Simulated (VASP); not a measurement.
# PdS2 (P6_3/mmc) in VASP: a series of runs

Aim: see how the results for PdS2 move with the level of theory and the settings. Levels: r2SCAN+D3(BJ), PBE+D3(BJ). Tasks: single point, relaxation of cell and atoms.

All numbers are computed with VASP 6.6.1; they aren't measurements. Logs are shortened: lines on timing, memory, paths and dates and some standing lists are left out, and cuts for length are marked.

### Step 1. The cell of the first run

The structure is hexagonal, space group P6_3/mmc (No. 194). The conventional cell has a = 3.602 Å, b = 3.602 Å, c = 9.757 Å, α = 90.00°, β = 90.00°, γ = 120.00°. Within 3.3 Å of Pd (site symmetry -6m2) lie 6 S at 2.53 Å. S (site symmetry 3m) has 1 S at 2.01 Å and 3 Pd at 2.53 Å within 2.7 Å.

### Step 2. Single point, r2SCAN+D3(BJ)

POSCAR reads:

```
PdS2
1.0
    3.6018013765      0.0000000000      0.0000000000
   -1.8009006882      3.1192514914      0.0000000000
    0.0000000000      0.0000000000      9.7572962899
Pd S
2 4
Direct
    0.3333333333      0.6666666667      0.7500000000
    0.6666666667      0.3333333333      0.2500000000
    0.0000000000      0.0000000000      0.8968073532
    0.0000000000      0.0000000000      0.6031926468
    0.0000000000      0.0000000000      0.1031926468
    0.0000000000      0.0000000000      0.3968073532
```

INCAR.step1 reads:

```
SYSTEM = PdS2
  ALGO = Normal
  EDIFF = 1E-5
  ENCUT = 550
  GGA = PE
  GGA_COMPAT = .False.
  ISMEAR = -1
  LASPH = .True.
  LCHARG = .False.
  LREAL = .False.
  LWAVE = .True.
  NBANDS = 31
  NELM = 120
  PREC = Accurate
  SIGMA = 0.15
```

INCAR.step2 reads:

```
SYSTEM = PdS2
  ALGO = Normal
  EDIFF = 1E-6
  ENCUT = 550
  GGA_COMPAT = .False.
  ISIF = 2
  ISMEAR = -1
  ISTART = 1
  IVDW = 12
  LASPH = .True.
  LCHARG = .False.
  LMIXTAU = .True.
  LREAL = .False.
  LWAVE = .False.
  METAGGA = R2SCAN
  NBANDS = 31
  NELM = 120
  PREC = Accurate
  SIGMA = 0.15
  VDW_A1 = 0.49484001
  VDW_A2 = 5.73083694
  VDW_S6 = 1.0
  VDW_S8 = 0.78981345
```

KPOINTS reads:

```
k-points
0
Gamma
  12 12 4
  0 0 0
```

Potentials or basis: VASP PAW PBE potentials, release 64 (Pd, S).

The run is started by

```console
$ cat potpaw_PBE.64/Pd/POTCAR potpaw_PBE.64/S/POTCAR > POTCAR
$ cp INCAR.step1 INCAR
$ mpirun -np 1 vasp_std > vasp.out
$ cp INCAR.step2 INCAR
$ mpirun -np 1 vasp_std > vasp.out
```

OUTCAR:

```text
SYSTEM = PdS2
   EDIFF = 1E-6
   ENCUT = 550
   ISIF = 2
   ISMEAR = -1
   ISTART = 1
   IVDW = 12
   LASPH = .True.
   LREAL = .False.
   METAGGA = R2SCAN
   NELM = 120
   PREC = Accurate
 IVDW          = 12

 ion  position               nearest neighbor table
   1  0.333  0.667  0.750-   3 2.53   4 2.53   3 2.53   4 2.53   3 2.53   4 2.53
   2  0.667  0.333  0.250-   5 2.53   6 2.53   5 2.53   6 2.53   5 2.53   6 2.53
   3  0.000  0.000  0.897-   5 2.01   1 2.53   1 2.53   1 2.53
   4  0.000  0.000  0.603-   6 2.01   1 2.53   1 2.53   1 2.53
   5  0.000  0.000  0.103-   3 2.01   2 2.53   2 2.53   2 2.53
   6  0.000  0.000  0.397-   4 2.01   2 2.53   2 2.53   2 2.53

  LATTYP: Found a hexagonal cell.
 ALAT       =     3.6018013765
 C/A-ratio  =     2.7090045424

  Lattice vectors:

 A1 = (   3.6018013765,   0.0000000000,   0.0000000000)
 A2 = (  -1.8009006882,   3.1192514914,   0.0000000000)
 A3 = (   0.0000000000,   0.0000000000,   9.7572962899)

Analysis of symmetry for initial positions (statically):
=====================================================================
 Subroutine PRICEL returns:
 Original cell was already a primitive cell.

 Routine SETGRP: Setting up the symmetry group for a
 hexagonal supercell.

 Subroutine GETGRP returns: Found 24 space group operations
 (whereof 12 operations were pure point group operations)
 out of a pool of 24 trial point group operations.

The static configuration has the point symmetry D_3d.
 The point group associated with its full space group is D_6h.

Analysis of symmetry for dynamics (positions and initial velocities):
=====================================================================
 Subroutine PRICEL returns:
 Original cell was already a primitive cell.

 Routine SETGRP: Setting up the symmetry group for a
 hexagonal supercell.

 Subroutine GETGRP returns: Found 24 space group operations
 (whereof 12 operations were pure point group operations)
 out of a pool of 24 trial point group operations.

The dynamic configuration has the point symmetry D_3d.
 The point group associated with its full space group is D_6h.

 Subroutine INISYM returns: Found 24 space group operations
 (whereof 12 operations are pure point group operations),
 and found     1 'primitive' translations

----------------------------------------------------------------------------------------

                                     Primitive cell

  volume of cell :     109.6225

  direct lattice vectors                    reciprocal lattice vectors
     3.601801377  0.000000000  0.000000000     0.277638852  0.160294866  0.000000000
[... 100 lines left out ...]
   ISIF   =      2    stress and relaxation
   ISYM   =      2    0-nonsym 1-usesym 2-fastsym
   POTIM  = 0.5000    time-step for ionic-motion
   TEBEG  =    0.0;   TEEND  =   0.0 temperature during run
   PSTRESS=    0.0 pullay stress
   NELECT =      44.0000    total number of electrons
   NUPDOWN=      -1.0000    fix difference up-down
   EMIN   =  10.00;   EMAX   =-10.00  energy-range for DOS
   EFERMI =   0.00;   METHOD = LEGACY
   ISMEAR =    -1;   SIGMA  =   0.15  broadening in eV -4-tet -1-fermi 0-gaus
   EFERMI_NEDOS =   21; number of points for ismear=-14 and -15
   IALGO  =     38    algorithm
   IMIX   =      4    mixing-type and parameters
     AMIX     =   0.40;   BMIX     =  1.00
     AMIX_MAG =   1.60;   BMIX_MAG =  1.00
  volume/ion in A,a.u.               =      18.27       123.29
  Fermi-wavevector in a.u.,A,eV,Ry     =   1.207608  2.282047 19.841596  1.458316
  Thomas-Fermi vector in A             =   2.343240
   LORBIT       =      0    0 simple, 1 ext, 2 COOP (PROOUT), +10 PAW based schemes
   METAGGA = R2SCAN    functional components
   LHFCALC =     F    Hartree Fock is set to
   AEXX    =    0.0000 exact exchange contribution
   IVDW    =    12    specifies the selected vdW correction
   LEPSILON=     F    determine dielectric tensor
   LRPA    =     F    only Hartree local field effects (RPA)
 non-spin polarized calculation
  energy-cutoff  :      550.00
  volume of cell :      109.62
 maximum number of plane-waves:      3243
 NGX is ok and might be reduce to    28
   NGX = 13   NGY = 13   NGZ = 37

 number of electron      43.9999994 magnetization

 Free energy of the ion-electron system (eV)
  ---------------------------------------------------
  ext. energy  EPLUGINS =         0.00000000
  ---------------------------------------------------
  free energy    TOTEN  =       -78.32606412 eV

  energy without entropy =      -78.10643707  energy(sigma->0) =      -78.21625059

 E-fermi :   6.5299     XC(G=0): -11.1918

 val. band max:        6.5248817522   @ k =   0.3333   0.0000   0.0000
 cond. band min:       6.5521496293   @ k =   0.1667   0.0833   0.2500
 fundamental gap:      0.0272678772
 Fermi energy:         6.5299361722

 k-point     1 :       0.0000    0.0000    0.0000
  band No.  band energies     occupation
      1     -10.7695      2.00000
      2     -10.2375      2.00000
      3      -7.4794      2.00000
      4      -5.4686      2.00000
      5      -2.2757      2.00000
      6       1.5523      2.00000
[... 805 lines left out ...]
     30      13.7252      0.00000
     31      14.0576      0.00000

 [... further k-points ...]

------------------------ aborting loop because EDIFF is reached ----------------------------------------

 Edisp (eV)   -1.12525

 E8    (eV) :    -0.3383

  FORCE on cell =-STRESS in cart. coord.  units (eV):
  Direction    XX          YY          ZZ          XY          YZ          ZX
  --------------------------------------------------------------------------------------
  -------------------------------------------------------------------------------------
  Total       0.48906     0.48906    -0.82114     0.00000     0.00000     0.00000
  in kB       7.14786     7.14786   -12.00129     0.00000     0.00000     0.00000
  external pressure =        0.76 kB  Pullay stress =        0.00 kB

 VOLUME and BASIS-vectors are now :
 -----------------------------------------------------------------------------
  energy-cutoff  :      550.00
  volume of cell :      109.62
      direct lattice vectors                 reciprocal lattice vectors
     3.601801377  0.000000000  0.000000000     0.277638852  0.160294866  0.000000000
    -1.800900688  3.119251491  0.000000000     0.000000000  0.320589732  0.000000000
     0.000000000  0.000000000  9.757296290     0.000000000  0.000000000  0.102487407

 POSITION                                       TOTAL-FORCE (eV/Angst)
 -----------------------------------------------------------------------------------
     -0.00000      2.07950      7.31797        -0.000000      0.000000      0.000000
      1.80090      1.03975      2.43932         0.000000      0.000000      0.000000
      0.00000      0.00000      8.75042        -0.000000      0.000000      0.421097
      0.00000      0.00000      5.88553        -0.000000      0.000000     -0.421097
      0.00000      0.00000      1.00688        -0.000000     -0.000000     -0.421097
      0.00000      0.00000      3.87177         0.000000     -0.000000      0.421097
 -----------------------------------------------------------------------------------
    total drift:                               -0.000000      0.000000      0.000000

  FREE ENERGIE OF THE ION-ELECTRON SYSTEM (eV)
  ---------------------------------------------------
  free  energy   TOTEN  =       -79.4513150485 eV

  energy  without entropy=      -79.2316879991  energy(sigma->0) =      -79.34150152
```

OSZICAR.step1:

```text
N       E                     dE             d eps       ncg     rms          rms(c)
DAV:   1     0.257315769712E+03    0.25732E+03   -0.21247E+04  3534   0.135E+03
DAV:   2    -0.111090552667E+02   -0.26842E+03   -0.25691E+03  4055   0.267E+02
DAV:   3    -0.271061290069E+02   -0.15997E+02   -0.15608E+02  4390   0.642E+01
DAV:   4    -0.274096060759E+02   -0.30348E+00   -0.30281E+00  4137   0.981E+00
DAV:   5    -0.274159355319E+02   -0.63295E-02   -0.63283E-02  4487   0.138E+00    0.267E+01
DAV:   6    -0.272278161361E+02    0.18812E+00   -0.20233E+00  3912   0.129E+01    0.161E+01
DAV:   7    -0.275301351997E+02   -0.30232E+00   -0.27591E+00  3723   0.173E+01    0.659E+00
DAV:   8    -0.270443841032E+02    0.48575E+00   -0.87397E-01  3688   0.958E+00    0.794E-01
DAV:   9    -0.270509937093E+02   -0.66096E-02   -0.73934E-02  4143   0.127E+00    0.618E-01
DAV:  10    -0.270510303343E+02   -0.36625E-04   -0.18451E-03  4122   0.221E-01    0.258E-01
DAV:  11    -0.270511912173E+02   -0.16088E-03   -0.30147E-04  4212   0.106E-01    0.219E-01
DAV:  12    -0.270512001358E+02   -0.89185E-05   -0.31396E-05  3836   0.426E-02
   1 F= -.27051200E+02 E0= -.26939919E+02  d E =-.222563E+00
```

Run time: 15 min. Hardware: 1 thread of Oxide Virtual Turin-like, shared host; peak memory 0.33 GiB.

What came out:

```yaml
Free_energy: -79.4513 eV
Pressure: 0.1 GPa
Largest_force: 0.421 eV/Å
Band_gap_on_the_k_mesh: zero (bands 22 and 23 overlap by 1.13 eV)
Dispersion_energy_per_atom: -0.188 eV
```

Forces on the atoms (eV/Å):
```
Pd   0.000  0.000  0.000
Pd   0.000  0.000  0.000
S    0.000  0.000  0.421
S    0.000  0.000 -0.421
S    0.000  0.000 -0.421
S    0.000  0.000  0.421
```

Stress tensor (GPa, compression positive):
```
 0.71  0.00  0.00
 0.00  0.71  0.00
 0.00  0.00 -1.20
```

Caveat: the PAW data sets were made with another functional, which shifts forces and pressure a little.

### Step 3. Relaxation of cell and atoms, PBE+D3(BJ)

INCAR reads:

```
SYSTEM = PdS2
  ALGO = Normal
  EDIFF = 1E-7
  EDIFFG = -0.01
  ENCUT = 500
  GGA = PE
  GGA_COMPAT = .False.
  IBRION = 2
  ISIF = 3
  ISMEAR = 0
  IVDW = 12
  LASPH = .True.
  LCHARG = .False.
  LREAL = .False.
  LWAVE = .False.
  NELM = 120
  NELMIN = 4
  NSW = 100
  PREC = Accurate
  SIGMA = 0.1
```

KPOINTS is that of step 2.

POSCAR reads:

```
PdS2
1.0
    3.5968713930      0.0000000000      0.0000000000
   -1.7984356965      3.1149820005      0.0000000000
    0.0000000000      0.0000000000      9.7678006609
Pd S
2 4
Direct
    0.3333333333      0.6666666667      0.7500000000
    0.6666666667      0.3333333333      0.2500000000
    0.0000000000      0.0000000000      0.8969478806
    0.0000000000      0.0000000000      0.6030521194
    0.0000000000      0.0000000000      0.1030521194
    0.0000000000      0.0000000000      0.3969478806
```

Potentials or basis: VASP PAW PBE potentials, release 64 (Pd, S).

The run is started by

```console
$ cat potpaw_PBE.64/Pd/POTCAR potpaw_PBE.64/S/POTCAR > POTCAR
$ mpirun -np 1 vasp_std > vasp.out
```

Wall time 12 min (1 thread of Oxide Virtual Turin-like, shared host); peak memory 0.29 GiB.

Results (log left out):

| Quantity | Value |
| --- | --- |
| Free energy | -29.3017 eV |
| Relaxed volume | 18.22 Å³/atom |
| Relaxed cell | a = 3.599 Å, b = 3.599 Å, c = 9.747 Å, α = 90.00°, β = 90.00°, γ = 120.00° |
| Space group after relaxing (to 0.1 Å) | P6_3/mmc (No. 194) |
| Energy gained by relaxing | 0.2 meV/atom |
| Ionic steps | 5 |
| Pressure after relaxing | 0.0 GPa |
| Largest force after relaxing | 0.004 eV/Å |
| Band gap on the k mesh | zero (bands 22 and 23 overlap by 1.13 eV) |
| Dispersion energy per atom | -0.396 eV |

Forces on the atoms (eV/Å):
```
Pd   0.000  0.000  0.000
Pd   0.000  0.000  0.000
S    0.000  0.000 -0.004
S    0.000  0.000  0.004
S    0.000  0.000  0.004
S    0.000  0.000 -0.004
```

The path:
| step | energy change (eV) | largest force (eV/Å) | pressure (GPa) | volume (Å³) |
| --- | --- | --- | --- | --- |
| 1 | 0.0000 | 0.1108 | -0.27 | 109.44 |
| 2 | 0.0001 | 0.1147 | 0.44 | 108.96 |
| 3 | -0.0013 | 0.0031 | 0.07 | 109.20 |
| 4 | -0.0013 | 0.0053 | 0.07 | 109.21 |
| 5 | -0.0013 | 0.0039 | -0.01 | 109.31 |

Final structure:
```
Pd S
1.0
     3.59863    0.00000    0.00000
    -1.79932    3.11651    0.00000
     0.00000    0.00000    9.74697
Pd S
2 4
Cartesian
  0.0000 2.0777 7.3102
  1.7993 1.0388 2.4367
  0.0000 0.0000 8.7454
  0.0000 0.0000 5.8751
  0.0000 0.0000 1.0016
  0.0000 0.0000 3.8719
```

Levels at points of the mesh, in eV from the Fermi level:
```
           k point  band 19  band 20  band 21  band 22  band 23  band 24  band 25  band 26
(0.00, 0.00, 0.00)    -1.19    -1.19     0.94     0.94     1.08     1.08     1.14     3.08
(0.50, 0.00, 0.00)    -1.73    -1.55    -0.97    -0.72     0.12     0.94     1.75     3.14
(0.00, 0.00, 0.50)    -1.28    -1.28     1.03     1.03     1.03     1.03     2.74     2.74
(0.50, 0.00, 0.50)    -1.78    -1.78    -1.05    -1.05     0.73     0.73     3.14     3.14
```

### Step 4. Relaxation of cell and atoms, PBE+D3(BJ)

INCAR reads:

```
SYSTEM = PdS2
PREC = Accurate ; ENCUT = 500
EDIFF = 1E-7 ; ISMEAR = -1
SIGMA = 0.15 ; LREAL = .False.
LASPH = .True. ; NELM = 120
ALGO = Normal ; ISIF = 3
LWAVE = .False. ; LCHARG = .False.
GGA = PE ; IVDW = 12
IBRION = 2 ; NSW = 80
EDIFFG = -0.001 ; GGA_COMPAT = .False.
NELMIN = 4
```

KPOINTS reads:

```
Automatic mesh
0
Gamma
  12 12 4
  0 0 0
```

POSCAR reads:

```
PdS2
1.0
    3.5994755172      0.0000000000      0.0000000000
   -1.7997377586      3.1172372382      0.0000000000
    0.0000000000      0.0000000000      9.7585881500
Pd S
2 4
Direct
    0.3333333333      0.6666666667      0.7500000000
    0.6666666667      0.3333333333      0.2500000000
    0.0000000000      0.0000000000      0.8968317662
    0.0000000000      0.0000000000      0.6031682338
    0.0000000000      0.0000000000      0.1031682338
    0.0000000000      0.0000000000      0.3968317662
```

The run is started by

```console
$ cat potpaw_PBE.64/Pd/POTCAR potpaw_PBE.64/S/POTCAR > POTCAR
$ mpirun -np 1 vasp_std > vasp.out
```

Run time: 13 min. Hardware: 1 thread of Oxide Virtual Turin-like, shared host; peak memory 0.29 GiB.

The run converged. Its results:

| Property | Result |
| --- | --- |
| Free energy | -29.4221 eV |
| Relaxed volume | 18.24 Å³/atom |
| Relaxed cell | a = 3.602 Å, b = 3.602 Å, c = 9.743 Å, α = 90.00°, β = 90.00°, γ = 120.00° |
| Space group after relaxing (to 0.1 Å) | P6_3/mmc (No. 194) |
| Energy gained by relaxing | 0.2 meV/atom |
| Ionic steps | 5 |
| Pressure after relaxing | 0.0 GPa |
| Band gap on the k mesh | zero (bands 22 and 23 overlap by 1.12 eV) |
| Dispersion energy per atom | -0.396 eV |

The path:
| step | energy change (eV) | largest force (eV/Å) | pressure (GPa) | volume (Å³) |
| --- | --- | --- | --- | --- |
| 1 | 0.0000 | 0.1300 | -0.18 | 109.50 |
| 2 | 0.0000 | 0.1181 | 0.40 | 109.17 |
| 3 | -0.0013 | 0.0096 | 0.10 | 109.33 |
| 4 | -0.0014 | 0.0035 | -0.04 | 109.49 |
| 5 | -0.0014 | 0.0003 | 0.00 | 109.45 |

Final structure:
```cif
data_structure
_symmetry_space_group_name_H-M 'P 1'
_symmetry_Int_Tables_number 1
_cell_length_a 3.6016
_cell_length_b 3.6016
_cell_length_c 9.7428
_cell_angle_alpha 90.000
_cell_angle_beta 90.000
_cell_angle_gamma 120.000
_cell_volume 109.45
loop_
_atom_site_label
_atom_site_type_symbol
_atom_site_fract_x
_atom_site_fract_y
_atom_site_fract_z
_atom_site_occupancy
Pd1 Pd 0.33333 0.66667 0.75000 1
Pd2 Pd 0.66667 0.33333 0.25000 1
S1 S 0.00000 0.00000 0.89720 1
S2 S 0.00000 0.00000 0.60280 1
S3 S 0.00000 0.00000 0.10280 1
S4 S 0.00000 0.00000 0.39720 1
```

Levels at points of the mesh, in eV from the Fermi level:
```csv
k point,band 18,band 19,band 20,band 21,band 22,band 23,band 24,band 25,band 26
"(0.00, 0.00, 0.00)",-1.32,-1.17,-1.17,0.95,0.95,1.09,1.09,1.15,3.09
"(0.50, 0.00, 0.00)",-1.94,-1.72,-1.53,-0.95,-0.70,0.13,0.96,1.76,3.16
"(0.00, 0.00, 0.50)",-1.27,-1.27,-1.27,1.05,1.05,1.05,1.05,2.76,2.76
"(0.50, 0.00, 0.50)",-1.79,-1.76,-1.76,-1.03,-1.03,0.74,0.74,3.16,3.16
```

### Step 5. Overview

```tsv
task	level	cell	cutoff (eV)	smearing	gap on the mesh (eV)	pressure (GPa)	relaxed volume (Å³/atom)
single point	r2SCAN+D3(BJ)	a = 3.602, b = 3.602, c = 9.757 Å, angles 90.0, 90.0, 120.0°, 6 atoms, atomic positions A	550	fermi-dirac 0.15 eV	none	0.1	-
relaxation of cell and atoms	PBE+D3(BJ)	relaxed from a = 3.597, b = 3.597, c = 9.768 Å, angles 90.0, 90.0, 120.0°, 6 atoms, atomic positions B	500	gaussian 0.1 eV	none	0.0	18.22
relaxation of cell and atoms	PBE+D3(BJ)	relaxed from a = 3.599, b = 3.599, c = 9.759 Å, angles 90.0, 90.0, 120.0°, 6 atoms, atomic positions A	500	fermi-dirac 0.15 eV	none	0.0	18.24
```

Alike in all rows: potentials or basis VASP PAW PBE potentials, release 64 (Pd, S); no spin polarisation; k mesh 12 × 12 × 4.

Caveats: the PAW data sets were made with another functional, which shifts forces and pressure a little (at least some runs).

Total energies depend on the potentials used, so only differences within one code and one set of settings carry meaning.

The gap in the log of VASP goes by the Fermi energy; the results here count the filled bands.